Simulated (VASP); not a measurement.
VASP runs on an unrelaxed slab of fcc Cu share one base input (PBEsol GGA, plane waves, VASP's PBE PAW potentials (set 64)) and change the settings named in each case. All the k-meshes are coarse for a metal, so the forces and −TS are not converged and shift with the mesh as well as with the smearing.

POSCAR:
```
Cu
1
    3.6074800000     0.0000000000     0.0000000000
    0.0000000000     5.1017480000     0.0000000000
    0.0000000000     0.0000000000    24.8537000000
Cu
16
Direct
  0.0000000000   0.6250000000   0.3727730000
  0.5000000000   0.3750000000   0.3218840000
  0.0000000000   0.1250000000   0.3727730000
  0.5000000000   0.8750000000   0.3218840000
  0.0000000000   0.1250000000   0.4745530000
  0.5000000000   0.8750000000   0.4236630000
  0.0000000000   0.6250000000   0.4745530000
  0.5000000000   0.3750000000   0.4236630000
  0.0000000000   0.6250000000   0.5763330000
  0.5000000000   0.3750000000   0.5254430000
  0.0000000000   0.1250000000   0.5763330000
  0.5000000000   0.8750000000   0.5254430000
  0.0000000000   0.1250000000   0.6781160000
  0.5000000000   0.8750000000   0.6272270000
  0.0000000000   0.6250000000   0.6781160000
  0.5000000000   0.3750000000   0.6272270000
```

File KPOINTS:
```
Automatic
0
gamma
 5 3 1
```

**INCAR**
```
ALGO=Normal
EDIFF=1E-6
ENCUT=300
GGA=PS
ISIF=2
ISMEAR=1
LASPH=.TRUE.
LCHARG=.FALSE.
LMAXMIX=4
LREAL=Auto
LWAVE=.FALSE.
NELM=100
PREC=Accurate
SIGMA=0.05
SYSTEM=Cu
```

POTCAR, in this order: Cu (PBE.64 set). Program: vasp_std.

```json
[
 {"change": "base run", "E(σ→0) (eV/atom)": "-4.0061", "largest force (eV/Å)": "0.583", "−TS (eV)": "-0.0059"},
 {"change": "SIGMA = 0.03, KPOINTS 3×2×1 Γ-centred mesh", "E(σ→0) (eV/atom)": "-3.9648", "largest force (eV/Å)": "0.492", "−TS (eV)": "-0.0040"},
 {"change": "SIGMA = 0.1, KPOINTS 3×2×1 Γ-centred mesh", "E(σ→0) (eV/atom)": "-3.9651", "largest force (eV/Å)": "0.496", "−TS (eV)": "-0.0080"},
 {"change": "SIGMA = 0.3, KPOINTS 3×2×1 Γ-centred mesh", "E(σ→0) (eV/atom)": "-3.9653", "largest force (eV/Å)": "0.534", "−TS (eV)": "-0.0523"},
 {"change": "SIGMA = 0.03, KPOINTS 4×3×1 Γ-centred mesh", "E(σ→0) (eV/atom)": "-4.0201", "largest force (eV/Å)": "0.636", "−TS (eV)": "-0.0006"},
 {"change": "SIGMA = 0.1, KPOINTS 4×3×1 Γ-centred mesh", "E(σ→0) (eV/atom)": "-4.0201", "largest force (eV/Å)": "0.633", "−TS (eV)": "-0.0021"},
 {"change": "SIGMA = 0.3, KPOINTS 4×3×1 Γ-centred mesh", "E(σ→0) (eV/atom)": "-4.0209", "largest force (eV/Å)": "?", "−TS (eV)": "?"},
 {"change": "SIGMA = 0.03", "E(σ→0) (eV/atom)": "-4.0061", "largest force (eV/Å)": "0.578", "−TS (eV)": "-0.0027"},
 {"change": "SIGMA = 0.1", "E(σ→0) (eV/atom)": "-4.0065", "largest force (eV/Å)": "0.593", "−TS (eV)": "-0.0038"},
 {"change": "SIGMA = 0.3", "E(σ→0) (eV/atom)": "-4.0062", "largest force (eV/Å)": "0.587", "−TS (eV)": "-0.0535"},
 {"change": "SIGMA = 0.03, KPOINTS 5×4×1 Γ-centred mesh", "E(σ→0) (eV/atom)": "-4.0227", "largest force (eV/Å)": "?", "−TS (eV)": "?"},
 {"change": "SIGMA = 0.1, KPOINTS 5×4×1 Γ-centred mesh", "E(σ→0) (eV/atom)": "-4.0227", "largest force (eV/Å)": "0.576", "−TS (eV)": "-0.0005"},
 {"change": "SIGMA = 0.3, KPOINTS 5×4×1 Γ-centred mesh", "E(σ→0) (eV/atom)": "-4.0223", "largest force (eV/Å)": "0.566", "−TS (eV)": "0.0098"}
]
```

What belongs in the gaps?

- SIGMA = 0.3, KPOINTS 4×3×1 Γ-centred mesh, largest force (eV/Å): 0.604
- SIGMA = 0.3, KPOINTS 4×3×1 Γ-centred mesh, −TS (eV): 0.0010
- SIGMA = 0.03, KPOINTS 5×4×1 Γ-centred mesh, largest force (eV/Å): 0.586
- SIGMA = 0.03, KPOINTS 5×4×1 Γ-centred mesh, −TS (eV): -0.0001

Energies of different potentials or functionals have different zeros.  The cell holds a wide vacuum, so values per volume refer to the whole cell.

Left out are runs that ran out of time, are held back, or changed the cell or the kind of run, fixed moments of cells without a moment, rows past the twelfth, gaps on odd meshes, pressures of charged cells and columns that move by less than the noise.

The cell is a thin slab cut from ordinary fcc copper, with vacuum between its periodic images and the atoms held where they were placed.
